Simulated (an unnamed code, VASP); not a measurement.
# Sn2C: VASP beside the unnamed code, part 2 of 2

Wanted: the spread between two codes on one cell, functional and k mesh. The cell is generated by rule, not measured, and may not be a known phase. The cell is taken from a series of runs on this material, whose earlier steps may have relaxed, scaled, displaced or heated it; both programs get it as it stands.

VASP 6.6.1 and the unnamed code.

So far. Step 3 (unnamed code: single point, PBEsol): The run ends at a pressure of -6.77 GPa. Step 5 (VASP: single point, PBEsol): The run ends at a pressure of -0.05 GPa, with forces up to 0.19 eV/Å.

The structure was built from a prototype and need not be the compound's stable phase.

**6. The unnamed code: single point, PBEsol**

Level of this step: the unnamed code beside VASP: Kohn-Sham DFT, plane waves, PBEsol (unnamed code).

The same cell, functional, mesh and smearing now go to the unnamed code, which takes its cutoff from its data sets.

The cell is taken from a series of runs on this material, whose earlier steps may have relaxed, scaled, displaced or heated it; both programs get it as it stands.

The input, input.yaml:

```yaml
crystal:
  lattice:
    - [-5.0213021337, 0.0, 0.0]
    - [0.0, -5.0213021337, -5.0213021337]
    - [0.0, -5.0213021337, 5.0213021337]
  atoms:
    - { symbol: C, position: [0.0, 0.5039830306, 0.5039830306] }
    - { symbol: C, position: [0.0, -0.0039830306, -0.0039830306] }
    - { symbol: C, position: [0.5, -0.0039830306, 0.5039830306] }
    - { symbol: C, position: [0.5, 0.5039830306, -0.0039830306] }
    - { symbol: Sn, position: [0.75, 0.25, 0.4982645762] }
    - { symbol: Sn, position: [0.75, 0.75, 0.0017354238] }
    - { symbol: Sn, position: [0.25, 0.0017354238, 0.25] }
    - { symbol: Sn, position: [0.25, 0.4982645762, 0.75] }
    - { symbol: Sn, position: [0.25, 0.0017354238, 0.75] }
    - { symbol: Sn, position: [0.25, 0.4982645762, 0.25] }
    - { symbol: Sn, position: [0.75, 0.75, 0.4982645762] }
    - { symbol: Sn, position: [0.75, 0.25, 0.0017354238] }
kpoints:
  mp_grid: { grid: [8, 6, 6] }
hamiltonian:
  xc: pbesol
scf:
  occupations: { method: methfessel_paxton, width: 0.2 }
output:
  forces: true
  stress: true
  eigenvalues: true
```

Launch:

```bash
dft run input.yaml --threads 8 --pin off --max-ram 14336MiB --backend cpu --events-out ev --progress --plain --runs-dir out
```

Numbers of over 12 decimals in the logs are rounded to 6 here.

What it wrote:

```text
[...]
Crystal: 12 atoms, lattice volume = 253.209 Å³
Basis set: ecut = 420 eV, 4981 PW (Γ), exchange–correlation on 72×96×96 points (8 copies of the dense FFT grid, shifted against one another)
Bands: 77, of which v1, the nominal top of the filled ones, is band 64 counted from 1 (63 counted from 0)
Symmetry: 8 space group operations
[...]
k-points: 50 of 288 (time reversal used)
[...]
k-point 0: bands = [... 60 lower, 7.3933, 8.9753, 8.9878, 11.6499, 11.6993, 11.7990, 11.7990, 11.8051, ... 9 higher]
  k-point 1: bands = [... 60 lower, 7.7770, 9.0138, 9.2606, 11.0403, 11.1137, 11.2866, 11.3385, 11.4478, ... 9 higher]
  k-point 2: bands = [... 60 lower, 8.3813, 9.0251, 9.9767, 10.2014, 10.2181, 10.6342, 10.7285, 10.8659, ... 9 higher]
  k-point 49: bands = [... 60 lower, 8.9665, 8.9853, 8.9865, 8.9865, 11.6623, 11.6997, 11.6997, 11.7432, ... 9 higher]
[key lines of the parts left out:]
SCF converged after 7 iterations
Free energy (F): -48570.664859 eV
Fermi energy:    10.078016 eV
P = ⅓ Tr σ = 0.0182 GPa (0.182 kbar)
```

It took 8.5 s on 8 threads of Arm Neoverse V2, shared host; peak memory 1.5 GiB.

The run ends at a pressure of 0.02 GPa, with forces up to 0.19 eV/Å.

**7. Differences**

The two programs side by side:

| quantity | unnamed code | VASP | difference |
| --- | --- | --- | --- |
| pressure (GPa) | 0.02 | -0.05 | +0.07 |

Forces on 10 of the 12 atoms, those with the largest forces and the largest differences (eV/Å; atoms numbered as in POSCAR):

| atom | unnamed code x, y, z | VASP x, y, z |
| --- | --- | --- |
| C1 | 0.000, -0.014, 0.000 | 0.000, -0.017, 0.000 |
| C2 | 0.000, 0.014, 0.000 | 0.000, 0.017, 0.000 |
| C4 | 0.000, 0.000, -0.014 | 0.000, 0.000, -0.017 |
| Sn5 | 0.000, 0.105, -0.105 | 0.000, 0.104, -0.104 |
| Sn6 | 0.000, -0.132, 0.132 | 0.000, -0.131, 0.131 |
| Sn8 | 0.000, 0.132, 0.132 | 0.000, 0.131, 0.131 |
| Sn9 | 0.000, -0.132, -0.132 | 0.000, -0.131, -0.131 |
| Sn10 | 0.000, 0.105, 0.105 | 0.000, 0.104, 0.104 |
| Sn11 | 0.000, 0.132, -0.132 | 0.000, 0.131, -0.131 |
| Sn12 | 0.000, -0.105, 0.105 | 0.000, -0.104, 0.104 |

The forces differ by 1.3 meV/Å r.m.s., which is 1.6 % of the r.m.s. force of 0.08 eV/Å (both taken over all components).

**8. VASP: single point, PBEsol**

With cell and atoms fixed, the geometry can't cause a difference; cores, projectors, grids and the points listed under the comparison can.

The input, INCAR:

```
SYSTEM = Sn2C
PREC = Accurate
ENCUT = 600
EDIFF = 1E-06
NELM = 120
ISMEAR = 1
SIGMA = 0.2
LREAL = .FALSE.
ALGO = Normal
GGA = PS
NBANDS = 79
LORBIT = 11
LWAVE = .FALSE.
LCHARG = .FALSE.
ISIF = 2
LASPH = .TRUE.
GGA_COMPAT = .FALSE.
KPAR = 2
```

The input, POSCAR:

```
Sn2C
1.0
   -5.0213021337      0.0000000000      0.0000000000
    0.0000000000     -5.0213021337     -5.0213021337
    0.0000000000     -5.0213021337      5.0213021337
C Sn
4 8
Direct
    0.0000000000      0.5079660612      0.5079660612
    0.0000000000      0.9920339388      0.9920339388
    0.5000000000      0.9920339388      0.5079660612
    0.5000000000      0.5079660612      0.9920339388
    0.7500000000      0.2500000000      0.4965291524
    0.7500000000      0.7500000000      0.0034708476
    0.2500000000      0.0034708476      0.2500000000
    0.2500000000      0.4965291524      0.7500000000
    0.2500000000      0.0034708476      0.7500000000
    0.2500000000      0.4965291524      0.2500000000
    0.7500000000      0.7500000000      0.4965291524
    0.7500000000      0.2500000000      0.0034708476
```

The input, KPOINTS:

```
Automatic mesh
0
Gamma
8 6 6
0 0 0
```

Potentials, in the order of the species: C and Sn_d (PBE family, release 64).

Launch:

```bash
mpirun -np 2 vasp_std
```

What it wrote:

```text
[... set-up lines as in an earlier step ...]
 entering main loop
       N       E                     dE             d eps       ncg     rms          rms(c)
DAV:   1     0.173694344527E+04    0.17369E+04   -0.62989E+04  8525   0.271E+03
DAV:   2     0.293302787670E+03   -0.14436E+04   -0.14016E+04  7900   0.794E+02
DAV:   3    -0.293202629728E+02   -0.32262E+03   -0.30853E+03  8435   0.267E+02
DAV:   4    -0.633862487440E+02   -0.34066E+02   -0.32676E+02  9440   0.839E+01
[...]
DAV:  13    -0.583652462231E+02   -0.60983E-05   -0.12160E-04 10264   0.351E-02    0.174E-02
DAV:  14    -0.583652413228E+02    0.49003E-05   -0.19177E-05  8035   0.198E-02    0.421E-03
DAV:  15    -0.583652411969E+02    0.12593E-06   -0.24916E-06  6387   0.618E-03
   1 F= -.58365241E+02 E0= -.58363906E+02  d E =-.400653E-02
```

From OUTCAR (step 8):

```text
  Total        0.4803318     -0.0217302     -0.0217302      0.0000000      0.0000000      0.0000000
  in kB        3.0392948     -0.1374976     -0.1374976      0.0000000      0.0000000      0.0000000
  external PRESSURE =       0.9214332 kB  Pullay stress =       0.0000000 kB

 POSITION                                       TOTAL-FORCE (eV/Angst)
 -----------------------------------------------------------------------------------
      0.00000     -5.10130      0.00000        -0.000000      0.000353      0.000000
      0.00000     -9.96260      0.00000         0.000000     -0.000353      0.000000
     -2.51065     -7.53195     -2.43065         0.000000      0.000000     -0.000353
     -2.51065     -7.53195      2.43065         0.000000      0.000000      0.000353
     -3.76598     -3.74855      1.23790         0.000000      0.168055     -0.168055
     -3.76598     -3.78340     -3.74855         0.000000     -0.267411      0.267411
     -1.25533     -1.27275      1.23790         0.000000     -0.168055     -0.168055
     -1.25533     -6.25920      1.27275         0.000000      0.267411      0.267411
     -1.25533     -3.78340      3.74855         0.000000     -0.267411     -0.267411
     -1.25533     -3.74855     -1.23790         0.000000      0.168055      0.168055
     -3.76598     -6.25920     -1.27275         0.000000      0.267411     -0.267411
     -3.76598     -1.27275     -1.23790         0.000000     -0.168055      0.168055
 -----------------------------------------------------------------------------------
    total drift:                               -0.000000     -0.000000     -0.000000

  FREE ENERGIE OF THE ION-ELECTRON SYSTEM (eV)
  ---------------------------------------------------
  free  energy   TOTEN  =       -58.3652411969 eV

  energy  without entropy=      -58.3612346671  energy(sigma->0) =      -58.36390569

[... 2 parts as in an earlier step ...]

[... 1 further part left out ...]
[key lines of the parts left out:]
E-fermi :   7.3912
```

The run ends at a pressure of 0.09 GPa, with forces up to 0.38 eV/Å.

**9. The unnamed code: single point, PBEsol**

The same cell, functional, mesh and smearing now go to the unnamed code, which takes its cutoff from its data sets.

The cell is taken from a series of runs on this material, whose earlier steps may have relaxed, scaled, displaced or heated it; both programs get it as it stands.

The input, input.yaml:

```yaml
crystal:
  lattice:
    - [-5.0213021337, 0.0, 0.0]
    - [0.0, -5.0213021337, -5.0213021337]
    - [0.0, -5.0213021337, 5.0213021337]
  atoms:
    - { symbol: C, position: [0.0, 0.5079660612, 0.5079660612] }
    - { symbol: C, position: [0.0, -0.0079660612, -0.0079660612] }
    - { symbol: C, position: [0.5, -0.0079660612, 0.5079660612] }
    - { symbol: C, position: [0.5, 0.5079660612, -0.0079660612] }
    - { symbol: Sn, position: [0.75, 0.25, 0.4965291524] }
    - { symbol: Sn, position: [0.75, 0.75, 0.0034708476] }
    - { symbol: Sn, position: [0.25, 0.0034708476, 0.25] }
    - { symbol: Sn, position: [0.25, 0.4965291524, 0.75] }
    - { symbol: Sn, position: [0.25, 0.0034708476, 0.75] }
    - { symbol: Sn, position: [0.25, 0.4965291524, 0.25] }
    - { symbol: Sn, position: [0.75, 0.75, 0.4965291524] }
    - { symbol: Sn, position: [0.75, 0.25, 0.0034708476] }
kpoints:
  mp_grid: { grid: [8, 6, 6] }
hamiltonian:
  xc: pbesol
scf:
  occupations: { method: methfessel_paxton, width: 0.2 }
output:
  forces: true
  stress: true
  eigenvalues: true
```

Launch:

```bash
dft run input.yaml --threads 8 --pin off --max-ram 14336MiB --backend cpu --events-out ev --progress --plain --runs-dir out
```

What it wrote:

```text
[...]
Crystal: 12 atoms, lattice volume = 253.209 Å³
Basis set: ecut = 420 eV, 4981 PW (Γ), exchange–correlation on 72×96×96 points (8 copies of the dense FFT grid, shifted against one another)
Bands: 77, of which v1, the nominal top of the filled ones, is band 64 counted from 1 (63 counted from 0)
Symmetry: 8 space group operations
[...]
k-points: 50 of 288 (time reversal used)
[...]
k-point 0: bands = [... 60 lower, 7.4114, 8.9472, 8.9961, 11.5689, 11.7311, 11.7967, 11.7967, 11.8086, ... 9 higher]
  k-point 1: bands = [... 60 lower, 7.7963, 9.0007, 9.2525, 10.9823, 11.1019, 11.2561, 11.4010, 11.4860, ... 9 higher]
  k-point 2: bands = [... 60 lower, 8.3991, 9.0098, 9.9585, 10.1647, 10.1822, 10.6723, 10.7108, 10.9315, ... 9 higher]
  k-point 49: bands = [... 60 lower, 8.9311, 8.9670, 8.9900, 8.9900, 11.6613, 11.7270, 11.7270, 11.7990, ... 9 higher]
[key lines of the parts left out:]
SCF converged after 7 iterations
Free energy (F): -48570.689711 eV
Fermi energy:    10.079208 eV
P = ⅓ Tr σ = 0.1723 GPa (1.723 kbar)
```

Wall time 8.6 s (8 threads of Arm Neoverse V2, shared host); peak memory 1.4 GiB.

The run ends at a pressure of 0.17 GPa, with forces up to 0.38 eV/Å.

**10. Comparison**

The two programs side by side:

| quantity | unnamed code | VASP | difference |
| --- | --- | --- | --- |
| pressure (GPa) | 0.17 | 0.09 | +0.08 |

Forces on 10 of the 12 atoms, those with the largest forces and the largest differences (eV/Å; atoms numbered as in POSCAR):

| atom | unnamed code x, y, z | VASP x, y, z |
| --- | --- | --- |
| C1 | 0.000, 0.007, 0.000 | 0.000, 0.000, 0.000 |
| C2 | 0.000, -0.007, 0.000 | 0.000, 0.000, 0.000 |
| C4 | 0.000, 0.000, 0.007 | 0.000, 0.000, 0.000 |
| Sn6 | 0.000, -0.269, 0.269 | 0.000, -0.267, 0.267 |
| Sn7 | 0.000, -0.169, -0.169 | 0.000, -0.168, -0.168 |
| Sn8 | 0.000, 0.269, 0.269 | 0.000, 0.267, 0.267 |
| Sn9 | 0.000, -0.269, -0.269 | 0.000, -0.267, -0.267 |
| Sn10 | 0.000, 0.169, 0.169 | 0.000, 0.168, 0.168 |
| Sn11 | 0.000, 0.269, -0.269 | 0.000, 0.267, -0.267 |
| Sn12 | 0.000, -0.169, 0.169 | 0.000, -0.168, 0.168 |

The forces differ by 2.4 meV/Å r.m.s., which is 1.6 % of the r.m.s. force of 0.15 eV/Å (both taken over all components).

**11. Outcome**

| Item | Value |
| --- | --- |
| difference in pressure (single point, PBEsol) | 0.011 GPa |
| r.m.s. force difference (single point, PBEsol) | 1.3 meV/Å |
| r.m.s. force difference (single point, PBEsol) | 2.4 meV/Å |

What this shows: The r.m.s. force difference is 2.4 meV/Å (single point, PBEsol), within the 12 meV/Å picked in this series as the mark of a large difference. 1 further run of this series is not shown here. How closely two codes agree says nothing of how well the functional describes the real material.

[Lines on the potential files, build, host, timing and source positions are cut from VASP's logs without a mark.]

[Logs are printed without paths, hosts, clocks, repeated set-up lines and the standing remarks that a program may print on its own settings, such as how far it seeks lower states.]

[Hosts, paths, dates, database ids (printed as entryN), source tags and the programs' standing remarks are cut or masked in the printed files.]
